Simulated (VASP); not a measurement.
The system is CdF3.

```
Cd F
1.0
     3.69220    0.00000    0.00000
     0.00000    3.69220    0.00000
     0.00000    0.00000    4.52315
Cd F
1 3
Direct
  0.00000 0.00000 0.47051
  0.00000 0.50000 0.96846
  0.50000 0.00000 0.96846
  0.00000 0.00000 0.10102
```

The cell was built by a generator and needn't be a form met in nature.

| Property | Result |
| --- | --- |
| Program | VASP 6.6.1 |
| Task | relaxation of cell and atoms |
| Functional | PBE |
| Potentials or basis | VASP PAW PBE potentials, release 64 (Cd, F) |
| Cutoff | 600 eV |
| k mesh | 7 × 7 × 6 |
| Occupations | gaussian, width 0.05 eV |
| Spin | no spin polarisation |

At the start: pressure 29.9 GPa; volume 15.42 Å³/atom.

Question: How do energy, volume and symmetry change on relaxing?

Answer: Over 36 steps the energy falls by 1762.9 meV/atom and the volume is 19.04 Å³/atom (+23.5 %); space group Pm-3m (No. 221, to 0.05 Å).

The path:
```tsv
step	energy change (eV)	largest force (eV/Å)	pressure (GPa)	volume (Å³)
1	0.0000	15.3188	29.94	61.66
2	-1.6607	5.1065	4.21	90.87
3	-2.2636	0.9071	1.37	73.20
4	-2.2659	0.9256	1.45	72.96
5	-2.2803	1.3306	5.33	67.16
6	-2.2872	1.1363	2.45	70.68
7	-3.6016	2.0241	-0.59	74.74
8	-1.1906	22.0620	14.08	82.46
9	-4.1856	2.0338	-1.55	77.08
10	-4.3474	4.9297	1.10	80.09
11	-4.4656	3.0255	-0.82	78.87
12	-4.5955	3.8792	0.70	78.71
13	-4.7019	1.3321	-0.90	78.79
14	-4.8836	1.3059	0.15	77.51
15	-5.4922	1.5084	2.81	73.74
16	-6.3857	1.5812	11.68	66.58
17	-6.3875	1.5320	15.00	65.13
18	-6.4279	1.3717	14.88	65.21
19	-6.5296	0.9322	14.48	65.47
20	-6.6519	0.2578	13.46	65.96
21	-6.6144	0.7324	10.27	66.93
22	-6.6801	0.2207	12.34	66.36
23	-6.7701	0.1767	10.31	67.56
24	-6.9585	0.1816	5.09	71.22
25	-7.0259	0.1732	-2.24	78.93
26	-7.0436	0.1877	-0.42	76.58
27	-7.0437	0.1888	-0.22	76.34
28	-7.0461	0.1362	-0.19	76.32
29	-7.0497	0.0863	-0.09	76.26
30	-7.0499	0.1160	-0.06	76.25
31	-7.0502	0.0777	-0.02	76.21
32	-7.0504	0.0514	0.04	76.14
33	-7.0506	0.0504	0.03	76.16
34	-7.0510	0.0449	-0.02	76.21
35	-7.0513	0.0345	-0.12	76.32
36	-7.0515	0.0163	0.04	76.15
```

Final structure:
```
Cd F
1.0
     4.23217    0.00000    0.00000
     0.00000    4.23217    0.00000
     0.00000    0.00000    4.25143
Cd F
1 3
Direct
  0.00000 0.00000 0.75227
  0.00000 0.50000 0.75209
  0.50000 0.00000 0.75209
  0.00000 0.00000 0.25199
```

Caveat: the volume moved by over 15 % at a fixed basis, so the end points are rough; an odd number of electrons without spin polarisation forces a metal; a magnetic or distorted state may lie lower.

Run time: the PBE cell relaxation behind this (4 atoms in its input) took 16 min (wall time) on one MPI rank of Intel Xeon Platinum 8488C (Sapphire Rapids). Launch command: `mpirun -np 1 vasp_std > vasp.out`. The host was shared with other jobs, which can slow a run.
